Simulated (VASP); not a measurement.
A convergence study with VASP on Eu (space group Im-3m): a few settings are varied, all else stays as given below, so the limit is that of these other settings.

```yaml
crystal:
  lattice:
    - [-2.27855, 2.27855, 2.27855]
    - [2.27855, -2.27855, 2.27855]
    - [2.27855, 2.27855, -2.27855]
  atoms:
    - { symbol: Eu, position: [0.00000, 0.00000, 0.00000], spin: 7.0 }
```

Computed with PBE GGA, VASP's PBE PAW potentials (set 64) (plane waves; VASP). The last row used: 300 eV cut-off, 22×22×22 Γ-centred mesh shifted by (0.5, 0.5, 0.5), Gaussian smearing of 0.10 eV, potentials Eu.

| setting | E (eV/atom) | pressure (GPa) | moment (μB) | irreducible k-points |
|---|---|---|---|---|
| 2×2×2 mesh | -11.3353 | -0.66 | 7.500 | 2 |
| 3×3×3 mesh | -11.3586 | -3.52 | 6.972 | 4 |
| 4×4×4 mesh | -11.3460 | -3.54 | 7.375 | 6 |
| 5×5×5 mesh | -11.3511 | -3.08 | 7.298 | 10 |
| 6×6×6 mesh | -11.3224 | -3.46 | 7.630 | 14 |
| 7×7×7 mesh | -11.3432 | -3.26 | 7.422 | 20 |
| 8×8×8 mesh | -11.3440 | -3.36 | 7.338 | 26 |
| 9×9×9 mesh | -11.3401 | -3.22 | 7.405 | 35 |
| 10×10×10 mesh | -11.3418 | -3.42 | … | 44 |
| 11×11×11 mesh | -11.3418 | -3.46 | 7.317 | 56 |
| 12×12×12 mesh | -11.3427 | -3.40 | 7.345 | 68 |
| 13×13×13 mesh | -11.3405 | -3.40 | 7.328 | 84 |
| 15×15×15 mesh | -11.3423 | -3.46 | 7.320 | 120 |
| 16×16×16 mesh | -11.3414 | -3.40 | 7.344 | 140 |
| 18×18×18 mesh | -11.3416 | -3.42 | 7.322 | 190 |
| 20×20×20 mesh | -11.3416 | -3.41 | 7.330 | 250 |
| 22×22×22 mesh | … | -3.41 | … | 322 |

Task: Fill in the missing entries.

Result: 
- 22×22×22 mesh, E (eV/atom): -11.3419
- 22×22×22 mesh, moment (μB): 7.329
- 10×10×10 mesh, moment (μB): 7.303

Left out are rungs that failed or repeat a setting and relaxations that didn't move; long series are thinned to 24 rows.

The structure is a typed Eu crystal (space group no. 229). The cell was not relaxed at this level. The spin order is the one that the start imposed; others were not tried in this run.
